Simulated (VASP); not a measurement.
Input:

```
HfO2
1.0
    0.00000     2.42012     2.42012
    2.42012     0.00000     2.42012
    2.42012     2.42012     0.00000
Hf O
1 2
Cartesian
  0.00000   0.00000   0.00000
  1.21006   1.21006   1.21006
  3.63017   3.63017   3.63017
```

All values below come from LDA (Ceperley-Alder, Perdew-Zunger), VASP's LDA PAW potentials (set 64) (plane waves; VASP). Settings: 620 eV cut-off, 8×8×8 Γ-centred mesh, Gaussian smearing of 0.050 eV, potentials Hf_pv O.

Energy and stress use the plane-wave basis of the starting cell.

The ions, cell shape and volume at an external pressure of 45.0 GPa are relaxed. Which structure does the run end with?

```
HfO2
1.0
    0.00000     2.39240     2.39240
    2.39240     0.00000     2.39240
    2.39240     2.39240     0.00000
Hf O
1 2
Direct
  0.00000   0.00000   0.00000
  0.25000   0.25000   0.25000
  0.75000   0.75000   0.75000
```
Space group Fm-3m (225), at a tolerance of 0.03 Å.

How do energy and volume change from the first to the last step?

The energy (σ→0) changes by +74.4 meV/atom and the volume by -3.4 %, in 4 ionic steps.

The compound is HfO2 in the fluorite structure, the high-temperature cubic form, which is unstable at 0 K and ambient pressure, where the monoclinic form is the stable one; at high pressure a denser orthorhombic form (cotunnite type) takes over. This run relaxes it under an external pressure of 45 GPa. Symmetry was kept, so distortions that lower it aren't found.
